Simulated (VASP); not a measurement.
The system is CrF2.

```xyz
3
Lattice="3.0365 0.0000 0.0000 -1.5182 2.6297 0.0000 0.0000 0.0000 4.8985" Properties=species:S:1:pos:R:3 pbc="T T T"
Cr    0.0000    0.0000    0.0000
F     0.0000    1.7531    1.2344
F     1.5182    0.8766    3.6641
```

Measurements of this composition are mostly on another form, of space group No. 14.

| Quantity | Value |
| --- | --- |
| Program | VASP 6.6.1 |
| Task | relaxation of cell and atoms |
| Functional | PBE |
| Potentials or basis | VASP PAW PBE potentials, release 64 (Cr, F) |
| Cutoff | 900 eV |
| k mesh | 7 × 7 × 5 |
| Occupations | fermi-dirac, width 0.05 eV |
| Spin | collinear spin, ferromagnetic start |
| Starting moments | [3.0, 0.0, 0.0] μB |

At the start: pressure 1.4 GPa; volume 13.04 Å³/atom.

Problem. How do energy, volume and symmetry change on relaxing?

Solution. Over 16 steps the energy falls by 186.5 meV/atom and the volume is 15.44 Å³/atom (+18.4 %); space group P-3m1 (No. 164, to 0.05 Å); moment 4.00 μB per cell.

Step by step:
| step | energy change (eV) | largest force (eV/Å) | pressure (GPa) | volume (Å³) |
| --- | --- | --- | --- | --- |
| 1 | 0.0000 | 1.0575 | 1.37 | 39.11 |
| 2 | -0.2239 | 0.7575 | 2.26 | 39.70 |
| 3 | -0.5428 | 0.0555 | 1.11 | 40.92 |
| 4 | -0.5434 | 0.0046 | 0.94 | 40.97 |
| 5 | -0.5436 | 0.0186 | 0.99 | 40.95 |
| 6 | -0.5448 | 0.1272 | -0.68 | 41.77 |
| 7 | -0.5453 | 0.0894 | -0.09 | 41.48 |
| 8 | -0.5474 | 0.0759 | -0.09 | 41.76 |
| 9 | -0.5524 | 0.0322 | 0.01 | 42.61 |
| 10 | -0.5572 | 0.0526 | 0.36 | 44.29 |
| 11 | -0.5575 | 0.0938 | 0.54 | 45.10 |
| 12 | -0.5586 | 0.0208 | -0.25 | 45.92 |
| 13 | -0.5586 | 0.0234 | -0.23 | 45.90 |
| 14 | -0.5592 | 0.0098 | -0.15 | 46.06 |
| 15 | -0.5595 | 0.0180 | -0.01 | 46.44 |
| 16 | -0.5596 | 0.0085 | -0.07 | 46.32 |

Final structure:
```
Cr F
1.0
     3.35747    0.00000    0.00000
    -1.67873    2.90765    0.00000
     0.00000    0.00000    4.74521
Cr F
1 2
Direct
  0.00000 0.00000 0.00000
  0.33333 0.66667 0.18501
  0.66667 0.33333 0.81499
```

Caveat: the volume moved by over 15 % at a fixed basis, so the end points are rough; a cell with one magnetic atom can't hold antiferromagnetic order, which such compounds often take.

The PBE cell relaxation behind this (3 atoms in its input) took 16 min of wall time on one MPI rank of AMD EPYC 7R43 (Zen 3). The command was `mpirun -np 1 vasp_std > vasp.out`. The host was shared with other jobs, which can slow a run.
